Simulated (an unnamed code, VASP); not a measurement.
## Cross-check of Pd (Pd wire along [100], 16 atoms a period) between VASP and the unnamed code

One calculation is typed for both programs; each brings its own data sets. How far apart do they land? Of the first pair: The structure shown is the start of the unnamed-code relaxation below; VASP solves that cell, so the two are compared at the walk's first step.

Program: the unnamed code. Level of theory: plane waves, with VASP 6.6.1 beside it; PBE. Results are calculated unless marked as measured.

## Step 1: The structure

The cell holds 16 atoms: 16 Pd. Cell: a = 12.710 Å, b = 12.710 Å, c = 3.940 Å, α = 90.0°, β = 90.0°, γ = 90.0°. Vacuum lies along a and b. The structure's axis is c.

## Step 2: unnamed code: relaxation, PBE

The unnamed code runs on its PAW soft_1 files.

The two programs are compared at the cell with which this relaxation starts, whose forces are those of its first step.

Contents of input.yaml:

```yaml
crystal:
  lattice:
    - [12.71, 0.0, 0.0]
    - [0.0, 12.71, 0.0]
    - [0.0, 0.0, 3.94]
  atoms:
    - { symbol: Pd, position: [0.267505901, 0.267505901, 0.0] }
    - { symbol: Pd, position: [0.267505901, 0.577498033, 0.0] }
    - { symbol: Pd, position: [0.422501967, 0.422501967, 0.0] }
    - { symbol: Pd, position: [0.422501967, 0.732494099, 0.0] }
    - { symbol: Pd, position: [0.577498033, 0.267505901, 0.0] }
    - { symbol: Pd, position: [0.577498033, 0.577498033, 0.0] }
    - { symbol: Pd, position: [0.732494099, 0.422501967, 0.0] }
    - { symbol: Pd, position: [0.732494099, 0.732494099, 0.0] }
    - { symbol: Pd, position: [0.267505901, 0.422501967, 0.5] }
    - { symbol: Pd, position: [0.267505901, 0.732494099, 0.5] }
    - { symbol: Pd, position: [0.422501967, 0.267505901, 0.5] }
    - { symbol: Pd, position: [0.422501967, 0.577498033, 0.5] }
    - { symbol: Pd, position: [0.577498033, 0.422501967, 0.5] }
    - { symbol: Pd, position: [0.577498033, 0.732494099, 0.5] }
    - { symbol: Pd, position: [0.732494099, 0.267505901, 0.5] }
    - { symbol: Pd, position: [0.732494099, 0.577498033, 0.5] }
kpoints:
  mp_grid: { grid: [1, 1, 21] }
scf:
  occupations: { method: fermi_dirac, width: 0.05 }
hamiltonian:
  xc: pbe
  pseudopotentials: { kind: paw, paw: { folder: soft_1 } }
relax:
  cell: { fix: [a, b, alpha, beta, gamma] }
  max_steps: 45
  f_tol: 0.03
```

On the command line:

```
$ dft run input.yaml --threads 4 --pin off --max-ram 16384MiB --backend cpu --events-out ev --progress --plain --runs-dir out
```

Numbers of over 12 decimals in the logs are rounded to 6 here.

The program printed:

```text
Engine: dft, x86_64-unknown-linux-gnu
Pseudopotentials: kind: paw
Pseudopotential: Pd, paw, valence charge 18, recommended cutoff 420 eV (normal), soft_1/Pd.paw
Functional definition: PBE
  parameter kappa = 0.804
  parameter beta = 0.066725
  exchange = pbe_x(kappa = kappa, mu = beta*pi^2/3)
  correlation = pbe_c(beta = beta)
Crystal: 16 atoms, lattice volume = 636.484 Å³
Basis set: ecut = 420 eV, 12413 PW (Γ), exchange–correlation on 180×180×54 points (8 copies of the dense FFT grid, shifted against one another)
Bands: 173, of which v1, the nominal top of the filled ones, is band 144 counted from 1 (143 counted from 0)
Symmetry: 16 space group operations
Space group: P42/mcm (ITA 132), of the structure as read, at distance tolerance 8.6e-5 Å
k-points: 11 of 21
Non-local potential: Pd, projectors of the file, l = 0: 2, l = 1: 2, l = 2: 2, l = 3: 1
PAW form: soft (Blöchl's): semilocal exchange-correlation on the pseudo side does not see the compensation charge
PAW one-centre angular grid: Pd, 590 points (default); XC on 64 Gauss nodes
Initial density: superposition of atomic densities (neutral atoms: chi_scale 0, normalization atom)
Initial wavefunctions: pseudopotential atomic-orbital guess
Functional: x = pbe(κ = 0.804, μ = 0.219515), c = pbe(β = 0.066725)
SCF iter   1: F=—  HF=-111569.640736 eV  |F-HF|=—  |Δ(HF+E_count)|=         —  Δρ=9.96e-2  dr2=8.73e1  ethr=3.10e-3  ⟨swp⟩=6.1  Hψ=6621  notcnv=0  defer=95
preconditioner: auto → LDOS  [metal: Δε(μ)=0.020 eV  Ē_g=5.022 eV  σ=0.050 eV  W_gap=0.10  n_scr=142 (ndim 8)  ℏωp=18.6 eV  f_vac=0.524  D(μ)=30.53/eV (n_scr^D=270)  β→1.0]
SCF iter   2: F=—  HF=-111574.995603 eV  |F-HF|=—  |Δ(HF+E_count)|=    5.35e0  Δρ=1.15e-1  dr2=7.80e1  ethr=3.10e-3  ⟨swp⟩=3.8  Hψ=5002  notcnv=0  defer=153
SCF iter   3: F=—  HF=-111554.799461 eV  |F-HF|=—  |Δ(HF+E_count)|=    2.02e1  Δρ=2.17e-2  dr2=3.07e0  ethr=3.10e-3  ⟨swp⟩=3.0  Hψ=4450  notcnv=0  defer=190
SCF iter   4: F=—  HF=-111554.564922 eV  |F-HF|=—  |Δ(HF+E_count)|=   2.35e-1  Δρ=5.91e-3  dr2=1.02e0  ethr=1.07e-3  ⟨swp⟩=2.3  Hψ=3129  notcnv=0  defer=176
SCF iter   5: F=—  HF=-111554.513941 eV  |F-HF|=—  |Δ(HF+E_count)|=   5.10e-2  Δρ=3.13e-3  dr2=1.56e-1  ethr=3.54e-4  ⟨swp⟩=2.1  Hψ=2228  notcnv=0  defer=176
SCF iter   6: F=—  HF=-111554.509602 eV  |F-HF|=—  |Δ(HF+E_count)|=   4.34e-3  Δρ=1.06e-3  dr2=1.25e-2  ethr=5.42e-5  ⟨swp⟩=2.0  Hψ=2397  notcnv=0  defer=176
SCF iter   7: F=—  HF=-111554.509116 eV  |F-HF|=—  |Δ(HF+E_count)|=   4.86e-4  Δρ=3.76e-4  dr2=1.39e-3  ethr=4.36e-6  ⟨swp⟩=1.9  Hψ=2421  notcnv=0  defer=176
SCF iter   8: F=—  HF=-111554.509251 eV  |F-HF|=—  |Δ(HF+E_count)|=   1.35e-4  Δρ=1.31e-4  dr2=1.68e-4  ethr=4.81e-7  ⟨swp⟩=1.8  Hψ=2214  notcnv=0  defer=176
SCF iter   9: F=—  HF=-111554.509267 eV  |F-HF|=—  |Δ(HF+E_count)|=   1.51e-5  Δρ=5.40e-5  dr2=3.99e-5  ethr=5.84e-8  ⟨swp⟩=2.0  Hψ=2475  notcnv=0  defer=176
SCF iter  10: F=—  HF=-111554.510048 eV  |F-HF|=—  |Δ(HF+E_count)|=   7.81e-4  Δρ=3.27e-5  dr2=1.36e-5  ethr=1.38e-8  ⟨swp⟩=2.0  Hψ=2554  notcnv=0  defer=176
SCF iter  11: F=—  HF=-111554.510047 eV  |F-HF|=—  |Δ(HF+E_count)|=   2.77e-7  Δρ=1.39e-5  dr2=2.47e-6  ethr=4.71e-9  ⟨swp⟩=1.8  Hψ=1919  notcnv=0  defer=176
SCF iter  12: F=-111554.510047 eV  HF=-111554.510047 eV  |F-HF|=2.03e-8  |Δ(HF+E_count)|=   1.25e-7  Δρ=3.53e-6  dr2=9.88e-8  ethr=3.47e-11  ⟨swp⟩=3.4  Hψ=7050  notcnv=0
SCF 1 converged in 12 iterations: F = -111554.510047 eV  dr2 = 9.88e-8
  greatest PAW one-centre occupation: 0.999 electrons in one spin orbital (limit 2), on the Pd atom at site 14 (counted from 0), in its partial waves of l = 0
relax step   1: F+E_penalty+E_count = -111554.51004710 eV  Δ(F+E_penalty+E_count) = +0.000e0 eV  max|allowed force component| = 6.055e-1 eV/Å  Δτ_max = 0.0000 Å  P = -2.952 GPa  Ω = 636.484 Å³  fix = [a, b, alpha, beta, gamma]  reactions: a -2.097, b -2.097 GPa  (12 SCF iters, dr2 threshold 1.00e-7 eV, accepted)
[...]
relax step  12: F+E_penalty+E_count = -111557.60605205 eV  Δ(F+E_penalty+E_count) = -2.001e-4 eV  max|allowed force component| = 1.166e-3 eV/Å  Δτ_max = 0.0034 Å  P = +0.063 GPa  Ω = 440.059 Å³  energy of the carried Pulay correction = -3.120e-5 eV  fix = [a, b, alpha, beta, gamma]  reactions: a +0.091, b +0.091 GPa  (10 SCF iters, dr2 threshold 6.81e-9 eV, accepted)
[...]
relax step  13: F+E_penalty+E_count = -111557.60605751 eV  Δ(F+E_penalty+E_count) = -5.456e-6 eV  max|allowed force component| = 1.169e-3 eV/Å  Δτ_max = 0.0000 Å  P = +0.063 GPa  Ω = 440.059 Å³  fix = [a, b, alpha, beta, gamma]  reactions: a +0.091, b +0.091 GPa  stress off target by 9.03e-3 GPa on what of the cell is left free  SCF on the basis re-selected at this cell (its energy is not comparable with the rows above)  (6 SCF iters)
basis re-selected at this cell: Δ(F+E_penalty+E_count) = -5.456e-6 eV, ΔP = -0.000 GPa vs the last step (what re-selecting the basis moved, of the pressure what is left beyond the Pulay correction that the steps carried, after the strain that the cell walked since its last selection, with what the two solves' SCF thresholds leave and, on support functions, any second-order correction that the steps lacked; it is no m [...]
SCF converged after 6 iterations
Free energy (F): -111557.606058 eV
Harris-Foulkes:  -111557.606058 eV  (|F-HF|=5.09e-10)
Internal energy: -111557.301929 eV  (E = F + TS)
E sigma→0 (E₀):  -111557.453993 eV
Entropy (-TS):   -0.304129 eV (-19.008 meV/atom)
Fermi energy:    8.220440 eV
--- Per-component energies (eV) ---
  E_band       = -5415.964086
  E_kinetic    = 7180.379932
  E_local      = -108065.203883  (includes V_loc(G=0)·N_el)
  E_nonlocal   = 5937.888887
  E_hartree    = 49578.663477
  E_xc         = -2203.653668
  E_vxc        = -2784.531668  (∫ρ·V_xc dr)
  E_paw        = -60982.423197  (= ΣΔE_a)
  E_vpaw       = -6841.828574  (= ΣTr[D̂ρ^β])
  E_aug_tail   = 0.003714  (compensation charges beyond the density's cutoff)
  E_ewald      = -3002.957193
  E_smearing   = -0.304129  (= −TS)
  E_closure    = -0.000000  (closes the sum)
  Σ components = -111557.606058   (vs F -111557.606058, Δ=0.00e0)
--- Forces (eV/Å), atoms counted from 1 ---
  atom   1  Pd    -0.00116880    -0.00116880     0.00000000
  atom   2  Pd    -0.00098984    -0.00055449     0.00000000
  atom   3  Pd    -0.00091433    -0.00091433     0.00000000
  atom   4  Pd     0.00055449     0.00098984     0.00000000
  atom   5  Pd    -0.00055449    -0.00098984     0.00000000
  atom   6  Pd     0.00091433     0.00091433     0.00000000
  atom   7  Pd     0.00098984     0.00055449     0.00000000
  atom   8  Pd     0.00116880     0.00116880     0.00000000
  atom   9  Pd    -0.00098984     0.00055449     0.00000000
  atom  10  Pd    -0.00116880     0.00116880     0.00000000
  atom  11  Pd     0.00055449    -0.00098984     0.00000000
  atom  12  Pd    -0.00091433     0.00091433     0.00000000
  atom  13  Pd     0.00091433    -0.00091433     0.00000000
  atom  14  Pd    -0.00055449     0.00098984     0.00000000
  atom  15  Pd     0.00116880    -0.00116880     0.00000000
  atom  16  Pd     0.00098984    -0.00055449     0.00000000
  max |Σ_I F_I| component: 8.67e-19 eV/Å
--- Stress (GPa, compression-positive) ---
        0.090553       0.000000       0.000000
        0.000000       0.090553       0.000000
        0.000000       0.000000       0.009032
  P = ⅓ Tr σ = 0.0634 GPa (0.634 kbar)
--- Relaxed structure (11 steps of the walk, 11 accepted, 2 SCFs on fresh bases) ---
  F+E_penalty+E_count = -111557.60605751 eV   max|allowed force component| = 1.169e-3 eV/Å   (the final SCF, on the basis selected at the relaxed cell)
  cell:  # Å, volume = 440.0594 Å³
    - [12.71, 0.0, 0.0]
    - [0.0, 12.71, 0.0]
    - [0.0, 0.0, 2.724082]
  atoms:
    - { symbol: Pd, position: [0.228655, 0.228655, 0.0] }
    - { symbol: Pd, position: [0.219564, 0.589362, 0.0] }
    - { symbol: Pd, position: [0.407094, 0.407094, 0.0] }
    - { symbol: Pd, position: [0.410638, 0.780436, 0.0] }
    - { symbol: Pd, position: [0.589362, 0.219564, 0.0] }
    - { symbol: Pd, position: [0.592906, 0.592906, 0.0] }
    - { symbol: Pd, position: [0.780436, 0.410638, 0.0] }
    - { symbol: Pd, position: [0.771345, 0.771345, 0.0] }
    - { symbol: Pd, position: [0.219564, 0.410638, 0.500000] }
    - { symbol: Pd, position: [0.228655, 0.771345, 0.500000] }
    - { symbol: Pd, position: [0.410638, 0.219564, 0.500000] }
    - { symbol: Pd, position: [0.407094, 0.592906, 0.500000] }
    - { symbol: Pd, position: [0.592906, 0.407094, 0.500000] }
    - { symbol: Pd, position: [0.589362, 0.780436, 0.500000] }
    - { symbol: Pd, position: [0.771345, 0.228655, 0.500000] }
    - { symbol: Pd, position: [0.780436, 0.589362, 0.500000] }
```

Run time: 3.6 min. Hardware: 4 threads of Intel Xeon Platinum 8488C (Sapphire Rapids), shared host; peak memory 2.6 GiB.

## Step 3: VASP: single point, PBE, start cell, pair 1

The same cell, functional, mesh and smearing now go to VASP, with its own data sets.

Lines of VASP's logs that name or quote its potential files are left out.

Contents of INCAR:

```
SYSTEM = Pd
PREC = Accurate
ENCUT = 400
EDIFF = 1E-06
NELM = 120
ISMEAR = -1
SIGMA = 0.05
LREAL = .FALSE.
ALGO = Normal
GGA = PE
NBANDS = 99
LASPH = .TRUE.
LORBIT = 11
LWAVE = .FALSE.
LCHARG = .FALSE.
ISIF = 2
GGA_COMPAT = .FALSE.
KPAR = 4
```

Contents of POSCAR:

```
Pd
1.0
   12.7100000000      0.0000000000      0.0000000000
    0.0000000000     12.7100000000      0.0000000000
    0.0000000000      0.0000000000      3.9400000000
Pd
16
Direct
    0.2675059009      0.2675059009      0.0000000000
    0.2675059009      0.5774980330      0.0000000000
    0.4225019670      0.4225019670      0.0000000000
    0.4225019670      0.7324940991      0.0000000000
    0.5774980330      0.2675059009      0.0000000000
    0.5774980330      0.5774980330      0.0000000000
    0.7324940991      0.4225019670      0.0000000000
    0.7324940991      0.7324940991      0.0000000000
    0.2675059009      0.4225019670      0.5000000000
    0.2675059009      0.7324940991      0.5000000000
    0.4225019670      0.2675059009      0.5000000000
    0.4225019670      0.5774980330      0.5000000000
    0.5774980330      0.4225019670      0.5000000000
    0.5774980330      0.7324940991      0.5000000000
    0.7324940991      0.2675059009      0.5000000000
    0.7324940991      0.5774980330      0.5000000000
```

Contents of KPOINTS:

```
Automatic mesh
0
Gamma
1 1 21
0 0 0
```

PAW data sets: Pd (PBE family, release 64).

On the command line:

```
$ mpirun -np 4 vasp_std
```

The program printed:

```text
[banner, memory and clock lines left out]
running    4 mpi-ranks, on    1 nodes
 distrk:  each k-point on    1 cores,    4 groups
 distr:  one band on    1 cores,    1 groups

 POSCAR found type information on POSCAR Pd
 POSCAR found :  1 types and      16 ions
 LDA part: xc-table for (Slater+PW92), standard interpolation
 POSCAR, INCAR and KPOINTS ok, starting setup
 FFT: planning ... GRIDC
 FFT: planning ... GRID_SOFT
 FFT: planning ... GRID
 WAVECAR not read
 entering main loop
       N       E                     dE             d eps       ncg     rms          rms(c)
DAV:   1     0.856015264092E+03    0.85602E+03   -0.62597E+04  2186   0.114E+03
DAV:   2    -0.229977237258E+02   -0.87901E+03   -0.81285E+03  2441   0.260E+02
DAV:   3    -0.738061111134E+02   -0.50808E+02   -0.45032E+02  2571   0.557E+01
DAV:   4    -0.755122922392E+02   -0.17062E+01   -0.16554E+01  2569   0.100E+01
DAV:   5    -0.755587380293E+02   -0.46446E-01   -0.46372E-01  2571   0.175E+00    0.203E+01
DAV:   6    -0.722451673869E+02    0.33136E+01   -0.99571E+00  2233   0.112E+01    0.113E+01
DAV:   7    -0.757878840103E+02   -0.35427E+01   -0.81999E+00  2412   0.204E+01    0.200E+01
DAV:   8    -0.718689695998E+02    0.39189E+01   -0.10987E+01  2342   0.205E+01    0.631E+00
DAV:   9    -0.719326665476E+02   -0.63697E-01   -0.14865E+00  2338   0.812E+00    0.559E+00
DAV:  10    -0.715357819638E+02    0.39688E+00   -0.78226E-01  2323   0.653E+00    0.127E+00
DAV:  11    -0.715229362132E+02    0.12846E-01   -0.74106E-02  2306   0.110E+00    0.749E-01
DAV:  12    -0.715188526011E+02    0.40836E-02   -0.10206E-02  2456   0.637E-01    0.258E-01
DAV:  13    -0.715188965973E+02   -0.43996E-04   -0.54368E-03  2202   0.356E-01    0.206E-01
DAV:  14    -0.715201835878E+02   -0.12870E-02   -0.18595E-03  2248   0.205E-01    0.121E-01
DAV:  15    -0.715217824550E+02   -0.15989E-02   -0.96460E-04  2300   0.151E-01    0.538E-02
DAV:  16    -0.715227152316E+02   -0.93278E-03   -0.24380E-04  2296   0.692E-02    0.334E-02
DAV:  17    -0.715231726904E+02   -0.45746E-03   -0.67465E-05  2343   0.337E-02    0.159E-02
DAV:  18    -0.715232820129E+02   -0.10932E-03   -0.31401E-05  2301   0.155E-02    0.119E-02
DAV:  19    -0.715232911890E+02   -0.91761E-05   -0.73522E-06  2191   0.132E-02    0.824E-03
DAV:  20    -0.715232907175E+02    0.47148E-06   -0.32194E-06  1741   0.769E-03
   1 F= -.71523291E+02 E0= -.71348028E+02  d E =-.350526E+00
```

Parts of OUTCAR (step 3):

```text
ion  position               nearest neighbor table
   1  0.268  0.268  0.000-   9 2.79  11 2.79   9 2.79  11 2.79   3 2.79
   2  0.268  0.577  0.000-   9 2.79   9 2.79   3 2.79  12 2.79  10 2.79  10 2.79  12 2.79   4 2.79

  LATTYP: Found a simple tetragonal cell.
 ALAT       =    12.7100000000
 C/A-ratio  =     0.3099921322

 Subroutine GETGRP returns: Found 16 space group operations
 (whereof  8 operations were pure point group operations)

The static configuration has the point symmetry D_2h.
 The point group associated with its full space group is D_4h.

 Found     11 irreducible k-points:

   k-points           NKPTS =     11   k-points in BZ     NKDIM =     11   number of bands    NBANDS=     99

   dimension x,y,z NGX =    84 NGY =   84 NGZ =   28
   dimension x,y,z NGXF=   168 NGYF=  168 NGZF=   56

   ENCUT  =  400.0 eV  29.40 Ry    5.42 a.u.  20.73 20.73  6.43*2*pi/ulx,y,z

   NELECT =     160.0000    total number of electrons

 k-points in reciprocal lattice and weights: Automatic mesh
   0.00000000  0.00000000  0.00000000       0.048
   0.00000000  0.00000000  0.04761905       0.095
   0.00000000  0.00000000  0.09523810       0.095
   0.00000000  0.00000000  0.14285714       0.095
   0.00000000  0.00000000  0.19047619       0.095
   0.00000000  0.00000000  0.23809524       0.095
   0.00000000  0.00000000  0.28571429       0.095
   0.00000000  0.00000000  0.33333333       0.095
   0.00000000  0.00000000  0.38095238       0.095
   0.00000000  0.00000000  0.42857143       0.095
   0.00000000  0.00000000  0.47619048       0.095

 average (electrostatic) potential at core
       1 -78.6920       2 -79.1441       3 -79.6861       4 -79.1441       5 -79.1441
       6 -79.6861       7 -79.1441       8 -78.6920       9 -79.1441      10 -78.6920
      11 -79.1441      12 -79.6861      13 -79.6861      14 -79.1441      15 -78.6920
      16 -79.1441

 E-fermi :   0.5271

 k-point     1 :       0.0000    0.0000    0.0000
  band No.  band energies     occupation
    ...
     77       0.4510      1.64212
     78       0.4510      1.64212
     79       0.4630      1.56616
     80       0.5147      1.12425
     81       0.5215      1.05610
     82       0.6407      0.18708
     83       0.7235      0.03865
     84       0.8448      0.00348
     85       0.8448      0.00348
     86       1.0027      0.00015
    ...

 k-point     2 :       0.0000    0.0000    0.0476
  band No.  band energies     occupation
    ...
     77       0.4507      1.64386
     78       0.4597      1.58800
     79       0.4597      1.58800
     80       0.5042      1.22535
     81       0.5205      1.06592
     82       0.6267      0.24009
     83       0.7220      0.03983
     84       0.8328      0.00442
     85       0.8328      0.00442
     86       0.9737      0.00026
    ...

 k-point     3 :       0.0000    0.0000    0.0952
  band No.  band energies     occupation
    ...
     77       0.4312      1.74397
     78       0.4575      1.60199
     79       0.4575      1.60199
     80       0.4725      1.49750
     81       0.5170      1.10082
     82       0.5842      0.48445
     83       0.7450      0.02531
     84       0.8013      0.00827
     85       0.8013      0.00827
     86       0.9104      0.00094
    ...

  Total       -9.3302982     -9.3302982    -19.5523951     -0.0000000      0.0000000      0.0000000
  in kB      -23.4865261    -23.4865261    -49.2179164     -0.0000000      0.0000000      0.0000000
  external PRESSURE =     -32.0636562 kB  Pullay stress =       0.0000000 kB

  energy-cutoff  :      400.00
  volume of cell :      636.48
      direct lattice vectors                 reciprocal lattice vectors
    12.710000000  0.000000000  0.000000000     0.078678206  0.000000000  0.000000000
     0.000000000 12.710000000  0.000000000     0.000000000  0.078678206  0.000000000
     0.000000000  0.000000000  3.940000000     0.000000000  0.000000000  0.253807107

 POSITION                                       TOTAL-FORCE (eV/Angst)
 -----------------------------------------------------------------------------------
      3.40000      3.40000      0.00000         0.612563      0.612563      0.000000
      3.40000      7.34000      0.00000         0.096847     -0.076422      0.000000
      5.37000      5.37000      0.00000        -0.034876     -0.034876      0.000000
      5.37000      9.31000      0.00000         0.076422     -0.096847      0.000000
      7.34000      3.40000      0.00000        -0.076422      0.096847     -0.000000
      7.34000      7.34000      0.00000         0.034876      0.034876     -0.000000
      9.31000      5.37000      0.00000        -0.096847      0.076422      0.000000
      9.31000      9.31000      0.00000        -0.612563     -0.612563      0.000000
      3.40000      5.37000      1.97000         0.096847      0.076422     -0.000000
      3.40000      9.31000      1.97000         0.612563     -0.612563      0.000000
      5.37000      3.40000      1.97000         0.076422      0.096847     -0.000000
      5.37000      7.34000      1.97000        -0.034876      0.034876      0.000000
      7.34000      5.37000      1.97000         0.034876     -0.034876      0.000000
      7.34000      9.31000      1.97000        -0.076422     -0.096847      0.000000
      9.31000      3.40000      1.97000        -0.612563      0.612563      0.000000
      9.31000      7.34000      1.97000        -0.096847     -0.076422      0.000000
 -----------------------------------------------------------------------------------
    total drift:                                0.000000     -0.000000      0.000000

  FREE ENERGIE OF THE ION-ELECTRON SYSTEM (eV)
  ---------------------------------------------------
  free  energy   TOTEN  =       -71.5232907175 eV

  energy  without entropy=      -71.1727650079  energy(sigma->0) =      -71.34802786

 total charge
# of ion       s       p       d       tot
------------------------------------------
    1        0.378   0.157   8.600   9.135
    2        0.426   0.288   8.493   9.207
    3        0.463   0.442   8.420   9.325
    4        0.426   0.288   8.493   9.207
    5        0.426   0.288   8.493   9.207
    6        0.463   0.442   8.420   9.325
    7        0.426   0.288   8.493   9.207
    8        0.378   0.157   8.600   9.135
    9        0.426   0.288   8.493   9.207
   10        0.378   0.157   8.600   9.135
   11        0.426   0.288   8.493   9.207
   12        0.463   0.442   8.420   9.325
   13        0.463   0.442   8.420   9.325
   14        0.426   0.288   8.493   9.207
   15        0.378   0.157   8.600   9.135
   16        0.426   0.288   8.493   9.207
--------------------------------------------------
tot          6.772   4.699 136.025 147.496

[... 3 further parts left out ...]
```

(Continued in part 2 of 2.)

[Lines on the potential files, build, host, timing and source positions are cut from VASP's logs without a mark.]

[Logs are printed without paths, hosts, clocks, repeated set-up lines and the standing remarks that a program may print on its own settings, such as how far it seeks lower states.]

[Hosts, paths, dates, database ids (printed as entryN), source tags and the programs' standing remarks are cut or masked in the printed files.]

[VASP runs that did not converge can be left out without a line of their own.]
